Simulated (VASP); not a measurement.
# Rh in VASP: single point with PBE

Aim: the single point of Rh with PBE.

Everything below comes from runs of VASP 6.6.1. Logs are shortened: lines on timing, memory, paths and dates and some standing lists are left out, and cuts for length are marked.

## (1) Starting point

The cell holds a slab with vacuum, 1 atom: a = 2.976 Å, b = 2.976 Å, c = 14.000 Å, α = 90.00°, β = 90.00°, γ = 90.00°.

The cell was built by a generator and needn't be a form met in nature.

## (2) Single point, PBE, collinear spin, typed start

File INCAR:

```
PREC     = Accurate       # precision mode
ENCUT    = 520            # plane-wave cutoff, eV
EDIFF    = 1E-6           # SCF threshold, eV
ISMEAR   = -1             # smearing method
SIGMA    = 0.05           # smearing width, eV
LREAL    = False          # projectors in reciprocal space
LASPH    = True           # aspherical terms in the spheres
NELM     = 150            # most SCF steps
ALGO     = Normal         # electronic algorithm
ISIF     = 2              # what is computed and relaxed
LWAVE    = False          # write WAVECAR
LCHARG   = False          # write CHGCAR
ISPIN    = 2              # spin polarisation
MAGMOM   = 0.3            # initial moments
LORBIT   = 11             # projections on sites
LMAXMIX  = 4              # l up to which the mixer works
GGA      = PE             # functional
NBANDS   = 18             # bands
```

File KPOINTS:

```
Automatic mesh
0
Gamma
  6 6 1
```

File POSCAR:

```
Rh
1.0
    2.9755059000      0.0000000000      0.0000000000
    0.0000000000      2.9755059000      0.0000000000
    0.0000000000      0.0000000000     14.0000000000
Rh
1
Direct
    0.0000000000      0.0000000000      0.5000000000
```

Potentials or basis: VASP PAW PBE potentials, release 64 (Rh_pv).

On the command line:

```bash
> cat potpaw_PBE.64/Rh_pv/POTCAR > POTCAR
> mpirun -np 1 vasp_std > vasp.out
```

OUTCAR:

```text
PREC = Accurate
   ENCUT = 520
   EDIFF = 1E-6
   ISMEAR = -1
   LREAL = False
   LASPH = True
   NELM = 150
   ISIF = 2
   ISPIN = 2
   LORBIT = 11
   GGA = PE

 ion  position               nearest neighbor table
   1  0.000  0.000  0.500-

  LATTYP: Found a simple tetragonal cell.
 ALAT       =     2.9755059000
 C/A-ratio  =     4.7050822517

  Lattice vectors:

 A1 = (   2.9755059000,   0.0000000000,   0.0000000000)
 A2 = (   0.0000000000,   2.9755059000,   0.0000000000)
 A3 = (   0.0000000000,   0.0000000000,  14.0000000000)

Analysis of symmetry for initial positions (statically):
=====================================================================
 Subroutine PRICEL returns:
 Original cell was already a primitive cell.

 Routine SETGRP: Setting up the symmetry group for a
 simple tetragonal supercell.

 Subroutine GETGRP returns: Found 16 space group operations
 (whereof 16 operations were pure point group operations)
 out of a pool of 16 trial point group operations.

The static configuration has the point symmetry D_4h.

Analysis of symmetry for dynamics (positions and initial velocities):
=====================================================================
 Subroutine PRICEL returns:
 Original cell was already a primitive cell.

 Routine SETGRP: Setting up the symmetry group for a
 simple tetragonal supercell.

 Subroutine GETGRP returns: Found 16 space group operations
 (whereof 16 operations were pure point group operations)
 out of a pool of 16 trial point group operations.

The dynamic configuration has the point symmetry D_4h.

Analysis of structural, dynamic, and magnetic symmetry:
=====================================================================
 Subroutine PRICEL returns:
 Original cell was already a primitive cell.

 Routine SETGRP: Setting up the symmetry group for a
 simple tetragonal supercell.

 Subroutine GETGRP returns: Found 16 space group operations
 (whereof 16 operations were pure point group operations)
 out of a pool of 16 trial point group operations.

The overall configuration has the point symmetry D_4h.

 Subroutine INISYM returns: Found 16 space group operations
 (whereof 16 operations are pure point group operations),
 and found     1 'primitive' translations

----------------------------------------------------------------------------------------

                                     Primitive cell

  volume of cell :     123.9509

  direct lattice vectors                    reciprocal lattice vectors
[... 88 lines left out ...]
   IMIX   =      4    mixing-type and parameters
     AMIX     =   0.40;   BMIX     =  1.00
     AMIX_MAG =   1.60;   BMIX_MAG =  1.00
  volume/ion in A,a.u.               =     123.95       836.46
  Fermi-wavevector in a.u.,A,eV,Ry     =   0.809758  1.530221  8.921454  0.655708
  Thomas-Fermi vector in A             =   1.918808
   LORBIT       =     11    0 simple, 1 ext, 2 COOP (PROOUT), +10 PAW based schemes
   GGA     = PE    functional components
   LHFCALC =     F    Hartree Fock is set to
   AEXX    =    0.0000 exact exchange contribution
   IVDW    =     0    specifies the selected vdW correction
   LEPSILON=     F    determine dielectric tensor
   LRPA    =     F    only Hartree local field effects (RPA)
 spin polarized calculation
  energy-cutoff  :      520.00
  volume of cell :      123.95
 maximum number of plane-waves:      3373
 NGX is ok and might be reduce to    24
   NGX = 11   NGY = 11   NGZ = 53

 number of electron      14.9999997 magnetization      -0.0004883

 number of electron      14.9999997 magnetization       0.0002973

 Free energy of the ion-electron system (eV)
  ---------------------------------------------------
  ext. energy  EPLUGINS =         0.00000000
  ---------------------------------------------------
  free energy    TOTEN  =        -3.99389007 eV

  energy without entropy =       -3.95507043  energy(sigma->0) =       -3.97448025

 E-fermi :  -3.4572     XC(G=0):  -3.0489

 val. band max:       -3.5008154523   @ k =   0.5000   0.1667   0.0000
 cond. band min:      -3.4419946212   @ k =   0.1667   0.1667   0.0000
 fundamental gap:      0.0588208311
 Fermi energy:        -3.4572440144

 spin component 1

 k-point     1 :       0.0000    0.0000    0.0000
  band No.  band energies     occupation
      1     -48.6067      1.00000
      2     -48.6067      1.00000
      3     -48.3370      1.00000
      4      -6.3872      1.00000
      5      -5.7520      1.00000
      6      -4.1006      1.00000
[... 186 lines left out ...]
      4      -5.7455      1.00000
      5      -4.4784      1.00000
      6      -4.4784      1.00000
[... 10 lines left out ...]
     17       9.8128      0.00000
     18       9.8128      0.00000
 Fermi energy:        -3.4572440144

 spin component 2

 k-point     1 :       0.0000    0.0000    0.0000
  band No.  band energies     occupation
      1     -48.6062      1.00000
      2     -48.6062      1.00000
      3     -48.3372      1.00000
      4      -6.3870      1.00000
      5      -5.7520      1.00000
      6      -4.1007      1.00000
[... 187 lines left out ...]
      5      -4.4784      1.00000
      6      -4.4784      1.00000
[... 10 lines left out ...]
     17       9.8081      0.00000
     18       9.8081      0.00000

------------------------ aborting loop because EDIFF is reached ----------------------------------------

  FORCE on cell =-STRESS in cart. coord.  units (eV):
  Direction    XX          YY          ZZ          XY          YZ          ZX
  --------------------------------------------------------------------------------------
  -------------------------------------------------------------------------------------
  Total       -4.7211098     -4.7211098     -0.0201924      0.0000000     -0.0000000     -0.0000000
  in kB      -61.0246100    -61.0246100     -0.2610049      0.0000000     -0.0000000     -0.0000000
  external PRESSURE =     -40.7700749 kB  Pullay stress =       0.0000000 kB

 VOLUME and BASIS-vectors are now :
 -----------------------------------------------------------------------------
  energy-cutoff  :      520.00
  volume of cell :      123.95
      direct lattice vectors                 reciprocal lattice vectors
     2.975505900  0.000000000  0.000000000     0.336077304  0.000000000  0.000000000
     0.000000000  2.975505900  0.000000000     0.000000000  0.336077304  0.000000000
     0.000000000  0.000000000 14.000000000     0.000000000  0.000000000  0.071428571

 POSITION                                       TOTAL-FORCE (eV/Angst)
 -----------------------------------------------------------------------------------
      0.00000      0.00000      7.00000         0.000000      0.000000      0.000000
 -----------------------------------------------------------------------------------
    total drift:                                0.000000      0.000000      0.000000

  FREE ENERGIE OF THE ION-ELECTRON SYSTEM (eV)
  ---------------------------------------------------
  free  energy   TOTEN  =        -3.9938900737 eV

  energy  without entropy=       -3.9550704311  energy(sigma->0) =       -3.97448025

 total charge

# of ion       s       p       d       tot
------------------------------------------
    1        0.237   6.027   7.158  13.422

 magnetization (x)

# of ion       s       p       d       tot
------------------------------------------
    1        0.000  -0.000   0.000   0.000
```

Run time: 66 s. Hardware: 1 thread of AMD EPYC 9R45 (Zen 5), shared host; peak memory 0.25 GiB.

What came out:

```
Free energy                                           : -3.9939 eV
Band gap on the k mesh                                : none (metal or under the smearing width)
Net moment                                            : 0.00 μB per cell
Valence electrons inside the program's atomic spheres : Rh 13.42
```

Levels at points of the mesh, in eV from the Fermi level:
Spin up:
```tsv
k point	band 4	band 5	band 6	band 7	band 8	band 9	band 10	band 11
(0.00, 0.00, 0.00)	-2.93	-2.29	-0.64	0.11	0.11	0.41	2.40	5.06
(0.50, 0.00, 0.00)	-1.99	-1.41	-0.49	-0.13	0.24	2.43	4.25	6.32
(0.50, 0.50, 0.00)	-2.29	-1.02	-1.02	0.08	1.15	6.24	6.24	9.03
```
Spin down:
```tsv
k point	band 4	band 5	band 6	band 7	band 8	band 9	band 10	band 11
(0.00, 0.00, 0.00)	-2.93	-2.29	-0.64	0.11	0.11	0.41	2.40	5.05
(0.50, 0.00, 0.00)	-1.99	-1.41	-0.49	-0.13	0.24	2.43	4.25	6.32
(0.50, 0.50, 0.00)	-2.29	-1.02	-1.02	0.08	1.15	6.24	6.24	9.03
```
